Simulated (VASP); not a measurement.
# TiSi5 in VASP: further runs

The runs below take TiSi5 through molecular dynamics, single point, with PBE.

Everything below comes from runs of VASP 6.6.1. Logs are shortened: lines on timing, memory, paths and dates and some standing lists are left out, and cuts for length are marked.

### 1 The cell of the first run

The cell holds a disordered packing, 24 atoms: a = 7.379 Å, b = 7.174 Å, c = 7.314 Å, α = 90.32°, β = 90.42°, γ = 90.12°.

### 2 Molecular dynamics, PBE

The input, INCAR:

```
ALGO = Normal ; EDIFF = 1E-5
ENCUT = 520 ; GGA = PE
IBRION = 0 ; ISIF = 2
ISMEAR = -1 ; ISYM = 0
LANGEVIN_GAMMA = 15 15 ; LASPH = T
LCHARG = F ; LREAL = Auto
LWAVE = F ; MDALGO = 3
NELM = 80 ; NELMIN = 4
NSW = 40 ; POTIM = 3.0
PREC = Accurate ; RANDOM_SEED = 38992 0 0
SIGMA = 0.05 ; TEBEG = 300.0
TEEND = 300.0
```

The input, KPOINTS:

```
Automatic mesh
0
Gamma
  1 1 1
  0.25 0.25 0.25
```

The input, POSCAR:

```
TiSi5
1.0
    7.3792880000     -0.0073480000     -0.0270630000
   -0.0073480000      7.1740870000     -0.0200730000
   -0.0270630000     -0.0200730000      7.3139990000
Si Ti
20 4
Direct
    0.9096523845      0.8340697879      0.0113935914
    0.5368924083      0.5791617366      0.1980726986
    0.1255413625      0.8075114601      0.4404124542
    0.9952203821      0.1540788404      0.9631929875
    0.8435672806      0.1784437896      0.2849428124
    0.4717210780      0.7900356376      0.5487766960
    0.5988002078      0.7483868459      0.8802881641
    0.1361778186      0.4279932389      0.0243275678
    0.5823524342      0.4686824705      0.6499700365
    0.5602565172      0.1052206822      0.4465844205
    0.2105003232      0.1231870460      0.4703501590
    0.3108463140      0.3211599129      0.7547427879
    0.2566373988      0.7277668342      0.1477033512
    0.9383869577      0.5005101914      0.3043311223
    0.5142652664      0.2165753359      0.1432157473
    0.9879634174      0.9776918129      0.6540130675
    0.8552369075      0.6745197166      0.6061078516
    0.7332073724      0.8427117798      0.2671051793
    0.3505231426      0.9712291916      0.9536876512
    0.6766726479      0.1347874063      0.7914013403
    0.2986061891      0.4807994110      0.4218466395
    0.7650019484      0.4416598584      0.9856381639
    0.1774523399      0.6849297101      0.7856511562
    0.9459163564      0.3330661054      0.6294803832
```

Potentials or basis: VASP PAW PBE potentials, release 64 (Si, Ti_sv).

On the command line:

```console
> cat potpaw_PBE.64/Si/POTCAR potpaw_PBE.64/Ti_sv/POTCAR > POTCAR
> mpirun -np 1 vasp_std > vasp.out
```

OUTCAR:

```text
EDIFF = 1E-5
   ENCUT = 520
   GGA = PE
   IBRION = 0
   ISIF = 2
   ISMEAR = -1
   ISYM = 0
   LASPH = T
   LREAL = Auto
   NELM = 80
   NELMIN = 4
   NSW = 40
   POTIM = 3.0
   PREC = Accurate
   TEBEG = 300.0

 ion  position               nearest neighbor table
   1  0.910  0.834  0.011-  18 2.29   4 2.41   7 2.55  23 2.80  13 2.85  16 2.88  22 3.01
   2  0.537  0.579  0.198-  13 2.36  18 2.43  22 2.50  21 2.51  15 2.63   7 2.67   6 3.01  14 3.11

   3  0.126  0.808  0.440-  16 2.23  11 2.36  13 2.42  17 2.53   6 2.67  21 2.67  23 2.70  14 2.77

   4  0.995  0.154  0.963-   8 2.26   1 2.41  16 2.59   5 2.62  20 2.66  22 2.68  24 2.79  19 2.94
                            12 3.04
   5  0.844  0.178  0.285-  14 2.42  10 2.47  18 2.54   4 2.62  15 2.65  24 2.84  22 2.95  11 3.05

   6  0.472  0.790  0.549-  10 2.47   9 2.56   7 2.61   3 2.67  21 2.71  18 2.86  23 2.89  17 2.98
                             2 3.01  11 3.13
   7  0.599  0.748  0.880-  19 2.49   1 2.55   6 2.61   9 2.61  22 2.64   2 2.67  17 2.82  20 2.91
                            18 3.06
   8  0.136  0.428  0.024-   4 2.26  12 2.48  13 2.49  23 2.56  14 2.57  22 2.75
   9  0.582  0.469  0.650-  12 2.40  17 2.52   6 2.56   7 2.61  21 2.67  20 2.70  22 2.80  24 2.86
                            10 3.00
  10  0.560  0.105  0.447-  15 2.38   5 2.47   6 2.47  11 2.59  18 2.63  20 2.67   9 3.00
  11  0.211  0.123  0.470-   3 2.36  16 2.37  10 2.59  12 2.61  21 2.67  24 2.73   5 3.05   6 3.13

  12  0.311  0.321  0.755-   9 2.40   8 2.48  11 2.61  21 2.70  23 2.80  24 2.84  19 2.92  20 3.03
                             4 3.04
  13  0.257  0.728  0.148-   2 2.36  19 2.36   3 2.42   8 2.49  21 2.70  23 2.72   1 2.85  14 3.09

  14  0.938  0.501  0.304-   5 2.42   8 2.57  17 2.61  24 2.67  22 2.68   3 2.77  21 2.79  18 2.90
                            13 3.09   2 3.11
  15  0.514  0.217  0.143-  10 2.38  19 2.53   2 2.63   5 2.65  22 2.72  20 2.90
  16  0.988  0.978  0.654-   3 2.23  11 2.37  17 2.41  24 2.58   4 2.59  23 2.70  20 2.75   1 2.88

  17  0.855  0.675  0.606-  16 2.41   9 2.52   3 2.53  24 2.55  14 2.61  23 2.71   7 2.82  18 2.90
                             6 2.98
  18  0.733  0.843  0.267-   1 2.29   2 2.43   5 2.54  10 2.63   6 2.86  14 2.90  17 2.90   7 3.06
[... 6 lines left out ...]
  22  0.765  0.442  0.986-   2 2.50   7 2.64   4 2.68  14 2.68  20 2.69  15 2.72   8 2.75   9 2.80
                             5 2.95   1 3.01
  23  0.177  0.685  0.786-   8 2.56  19 2.70  16 2.70   3 2.70  17 2.71  13 2.72   1 2.80  12 2.80
                             6 2.89
  24  0.946  0.333  0.629-  17 2.55  16 2.58  14 2.67  20 2.72  11 2.73   4 2.79  12 2.84   5 2.84
                             9 2.86

IMPORTANT INFORMATION: All symmetrisations will be switched off!
NOSYMM: (Re-)initialisation of all symmetry stuff for point group C_1.

----------------------------------------------------------------------------------------

                                     Primitive cell

  volume of cell :     387.1919

  direct lattice vectors                    reciprocal lattice vectors
     7.379288000 -0.007348000 -0.027063000     0.135516409  0.000140206  0.000501818
    -0.007348000  7.174087000 -0.020073000     0.000140206  0.139391775  0.000383074
    -0.027063000 -0.020073000  7.313999000     0.000501818  0.000383074  0.136727018

  length of vectors
     7.379341284  7.174118845  7.314076613     0.135517411  0.139392372  0.136728475

  position of ions in fractional coordinates (direct lattice)
     0.909652384  0.834069788  0.011393591
     0.536892408  0.579161737  0.198072699
     0.125541363  0.807511460  0.440412454
     0.995220382  0.154078840  0.963192988
     0.843567281  0.178443790  0.284942812
     0.471721078  0.790035638  0.548776696
[... 16 lines left out ...]
     0.177452340  0.684929710  0.785651156
     0.945916356  0.333066105  0.629480383

  ion indices of the primitive-cell ions
   primitive index   ion index
                 1           1
                 2           2
                 3           3
                 4           4
                 5           5
                 6           6
[... 16 lines left out ...]
                23          23
                24          24

----------------------------------------------------------------------------------------

 KPOINTS: Automatic mesh

Automatic generation of k-mesh.
 Grid dimensions read from file:
 generate k-points for:    1    1    1

 Generating k-lattice:

  Cartesian coordinates                     Fractional coordinates (reciprocal lattice)
     0.135516409  0.000140206  0.000501818     1.000000000 -0.000000000 -0.000000000
     0.000140206  0.139391775  0.000383074     0.000000000  1.000000000  0.000000000
     0.000501818  0.000383074  0.136727018     0.000000000  0.000000000  1.000000000

  Length of vectors
     0.135517411  0.139392372  0.136728475

  Shift w.r.t. Gamma in fractional coordinates (k-lattice)
     0.250000000  0.250000000  0.250000000

 Subroutine IBZKPT returns following result:
 ===========================================

 Found      1 irreducible k-points:

 Following reciprocal coordinates:
            Coordinates               Weight
  0.250000  0.250000  0.250000      2.000000
   k-points           NKPTS =      1   k-points in BZ     NKDIM =      1   number of bands    NBANDS=     77
   number of dos      NEDOS =    301   number of ions     NIONS =     24
   total plane-waves  NPLWV = 163296
   dimension x,y,z NGX =    56 NGY =   54 NGZ =   54
   dimension x,y,z NGXF=   112 NGYF=  108 NGZF=  108
   ions per type =              20   4
   NGX,Y,Z   is equivalent  to a cutoff of  12.62, 12.51, 12.27 a.u.
   NGXF,Y,Z  is equivalent  to a cutoff of  25.23, 25.03, 24.55 a.u.
 SYSTEM =  unknown system
   PREC   = accura    normal or accurate (medium, high low for compatibility)
   ISTART =      0    job   : 0-new  1-cont  2-samecut
   ICHARG =      2    charge: 1-file 2-atom 10-const
   ISPIN  =      1    spin polarized calculation?
   LNONCOLLINEAR =      F non collinear calculations
   LSORBIT =      F    spin-orbit coupling
   LASPH  =      T    aspherical Exc in radial PAW
   ENCUT  =  520.0 eV  38.22 Ry    6.18 a.u.  13.72 13.34 13.60*2*pi/ulx,y,z
   NELM   =     80;   NELMIN=  4; NELMDL= -5     # of ELM steps
   EDIFF  = 0.1E-04   stopping-criterion for ELM
   LREAL  =      T    real-space projection
   EDIFFG = 0.1E-03   stopping-criterion for IOM
   NSW    =     40    number of steps for IOM
   IBRION =      0    ionic relax: 0-MD 1-quasi-New 2-CG
   NFREE  =      0    steps in history (QN), initial steepest desc. (CG)
   ISIF   =      2    stress and relaxation
   ISYM   =      0    0-nonsym 1-usesym 2-fastsym
   POTIM  = 3.0000    time-step for ionic-motion
   TEBEG  =  300.0;   TEEND  = 300.0 temperature during run
   PSTRESS=    0.0 pullay stress
   NELECT =     128.0000    total number of electrons
   NUPDOWN=      -1.0000    fix difference up-down
   EMIN   =  10.00;   EMAX   =-10.00  energy-range for DOS
   EFERMI =   0.00;   METHOD = LEGACY
   ISMEAR =    -1;   SIGMA  =   0.05  broadening in eV -4-tet -1-fermi 0-gaus
   EFERMI_NEDOS =   21; number of points for ismear=-14 and -15
   IALGO  =     38    algorithm
   IMIX   =      4    mixing-type and parameters
     AMIX     =   0.40;   BMIX     =  1.00
     AMIX_MAG =   1.60;   BMIX_MAG =  1.00
  volume/ion in A,a.u.               =      16.13       108.87
  Fermi-wavevector in a.u.,A,eV,Ry     =   1.131973  2.139119 17.433999  1.281363
  Thomas-Fermi vector in A             =   2.268673
   LORBIT       =      0    0 simple, 1 ext, 2 COOP (PROOUT), +10 PAW based schemes
   GGA     = PE    functional components
   LHFCALC =     F    Hartree Fock is set to
   AEXX    =    0.0000 exact exchange contribution
   IVDW    =     0    specifies the selected vdW correction
   LEPSILON=     F    determine dielectric tensor
   LRPA    =     F    only Hartree local field effects (RPA)
 molecular dynamics for ions
 non-spin polarized calculation
  energy-cutoff  :      520.00
  volume of cell :      387.19
 maximum number of plane-waves:     10431
 NGX is ok and might be reduce to    54
   NGX = 27   NGY = 27   NGZ = 27

--------------------------------------- Ionic step        1  -------------------------------------------

 number of electron     127.9999993 magnetization

 Free energy of the ion-electron system (eV)
  ---------------------------------------------------
  ext. energy  EPLUGINS =         0.00000000
  ---------------------------------------------------
  free energy    TOTEN  =      -135.81088381 eV

  energy without entropy =     -135.70570967  energy(sigma->0) =     -135.75829674

------------------------ aborting loop because EDIFF is reached ----------------------------------------

  FORCE on cell =-STRESS in cart. coord.  units (eV):
  Direction    XX          YY          ZZ          XY          YZ          ZX
  --------------------------------------------------------------------------------------
  -------------------------------------------------------------------------------------
  Total       -3.8943907     -2.3484028     -4.3598438      3.7853973      4.6278437     -6.9045523
  in kB      -16.1147579     -9.7175517    -18.0407755     15.6637497     19.1497431    -28.5706283
  external PRESSURE =     -14.6243617 kB  Pullay stress =       0.0000000 kB
[... 181 lines left out ...]
  ENERGY OF THE ELECTRON-ION-THERMOSTAT SYSTEM (eV)
  ---------------------------------------------------
% ion-electron   TOTEN  =      -135.894539  see above
  kinetic energy EKIN   =         0.926389
  kin. lattice  EKIN_LAT=         0.000000  (temperature  298.62 K)
  nose potential ES     =         0.000000
  nose kinetic   EPS    =         0.000000
  ---------------------------------------------------
  total energy   ETOTAL =      -134.968151 eV

[... ionic steps 4 to 37 ...]

--------------------------------------- Ionic step       38  -------------------------------------------

 number of electron     128.0000009 magnetization

------------------------ aborting loop because EDIFF is reached ----------------------------------------
[... 131 lines left out ...]
--------------------------------------- Ionic step       40  -------------------------------------------

 number of electron     128.0000008 magnetization

 Free energy of the ion-electron system (eV)
  ---------------------------------------------------
  ext. energy  EPLUGINS =         0.00000000
  ---------------------------------------------------
  free energy    TOTEN  =      -137.88113502 eV

  energy without entropy =     -137.82394490  energy(sigma->0) =     -137.85253996

 E-fermi :   8.6031     XC(G=0): -10.7884

 val. band max:        8.4777884025   @ k =   0.2500   0.2500   0.2500
 cond. band min:       8.7258996148   @ k =   0.2500   0.2500   0.2500
 fundamental gap:      0.2481112123
 Fermi energy:         8.6030903197

 k-point     1 :       0.2500    0.2500    0.2500
  band No.  band energies     occupation
      1     -48.2491      2.00000
      2     -48.1810      2.00000
      3     -48.1058      2.00000
      4     -48.0012      2.00000
      5     -24.6318      2.00000
      6     -24.6021      2.00000
[... 68 lines left out ...]
     75      10.1805      0.00000
     76      10.2625      0.00000
 [bands above 76 left out]

------------------------ aborting loop because EDIFF is reached ----------------------------------------

  FORCE on cell =-STRESS in cart. coord.  units (eV):
  Direction    XX          YY          ZZ          XY          YZ          ZX
  --------------------------------------------------------------------------------------
  -------------------------------------------------------------------------------------
  Total       -1.8593379     -5.6836038     -2.8477244     -0.9458943      5.1619227     -5.5363397
  in kB       -7.6938299    -23.5184158    -11.7837146     -3.9140546     21.3597301    -22.9090456
  external PRESSURE =     -14.3319868 kB  Pullay stress =       0.0000000 kB
[... 45 lines left out ...]
  ENERGY OF THE ELECTRON-ION-THERMOSTAT SYSTEM (eV)
  ---------------------------------------------------
% ion-electron   TOTEN  =      -137.881135  see above
  kinetic energy EKIN   =         1.473001
  kin. lattice  EKIN_LAT=         0.000000  (temperature  474.82 K)
  nose potential ES     =         0.000000
  nose kinetic   EPS    =         0.000000
  ---------------------------------------------------
  total energy   ETOTAL =      -136.408134 eV
```

It took 26 min on 1 thread of AMD EPYC 7R43 (Zen 3), shared host; peak memory 0.44 GiB.

The path:
| step | potential energy change (eV) | largest force (eV/Å) | pressure (GPa) | volume (Å³) | temperature (K) |
| --- | --- | --- | --- | --- | --- |
| 1 | 0.0000 | 3.0739 | -1.46 | 387.19 | 281 |
| 2 | -0.0132 | 2.9331 | -1.48 | 387.19 | 283 |
| 3 | -0.0837 | 2.6450 | -1.50 | 387.19 | 299 |
| 4 | -0.1787 | 2.2962 | -1.50 | 387.19 | 315 |
| 5 | -0.3282 | 1.8365 | -1.60 | 387.19 | 381 |
| 6 | -0.5010 | 1.3301 | -1.75 | 387.19 | 437 |
| 7 | -0.6359 | 1.2390 | -1.85 | 387.19 | 463 |
| 8 | -0.7332 | 1.3043 | -1.92 | 387.19 | 516 |
| 9 | -0.7956 | 1.3539 | -1.91 | 387.19 | 560 |
| 10 | -0.8174 | 1.4420 | -1.89 | 387.19 | 550 |
| 11 | -0.8431 | 1.5892 | -1.86 | 387.19 | 505 |
| 12 | -0.8627 | 1.7008 | -1.84 | 387.19 | 469 |
| 13 | -0.8976 | 1.7622 | -1.79 | 387.19 | 471 |
| 14 | -0.9748 | 1.7435 | -1.76 | 387.19 | 483 |
| 15 | -1.0581 | 1.6150 | -1.80 | 387.19 | 496 |
| 16 | -1.1444 | 1.4448 | -1.83 | 387.19 | 495 |
| 17 | -1.2168 | 1.2167 | -1.85 | 387.19 | 482 |
| 18 | -1.2763 | 1.0860 | -1.84 | 387.19 | 492 |
| 19 | -1.3078 | 1.1721 | -1.84 | 387.19 | 483 |
| 20 | -1.3017 | 1.2616 | -1.80 | 387.19 | 449 |
| 21 | -1.2723 | 1.3370 | -1.71 | 387.19 | 431 |
| 22 | -1.2300 | 1.4380 | -1.61 | 387.19 | 422 |
| 23 | -1.1966 | 1.7923 | -1.56 | 387.19 | 393 |
| 24 | -1.2122 | 2.0612 | -1.55 | 387.19 | 393 |
| 25 | -1.2566 | 2.1206 | -1.54 | 387.19 | 398 |
| 26 | -1.3404 | 2.0362 | -1.63 | 387.19 | 374 |
| 27 | -1.4585 | 1.7143 | -1.75 | 387.19 | 376 |
| 28 | -1.5845 | 1.3120 | -1.85 | 387.19 | 418 |
| 29 | -1.6955 | 1.2953 | -1.92 | 387.19 | 449 |
| 30 | -1.7716 | 1.2653 | -1.95 | 387.19 | 468 |
| 31 | -1.8303 | 1.1577 | -1.92 | 387.19 | 476 |
| 32 | -1.8686 | 1.0705 | -1.90 | 387.19 | 480 |
| 33 | -1.8841 | 1.2690 | -1.82 | 387.19 | 502 |
| 34 | -1.8941 | 1.4803 | -1.72 | 387.19 | 503 |
| 35 | -1.8937 | 1.7464 | -1.63 | 387.19 | 471 |
| 36 | -1.9074 | 1.8836 | -1.57 | 387.19 | 462 |
| 37 | -1.9352 | 1.8844 | -1.50 | 387.19 | 471 |
| 38 | -1.9698 | 1.8042 | -1.45 | 387.19 | 457 |
| 39 | -2.0209 | 1.5910 | -1.41 | 387.19 | 452 |
| 40 | -2.0703 | 1.5476 | -1.43 | 387.19 | 475 |

Caveat: the k points lie up to 0.88 Å⁻¹ apart.

(Part 1 of 4 ends here.)
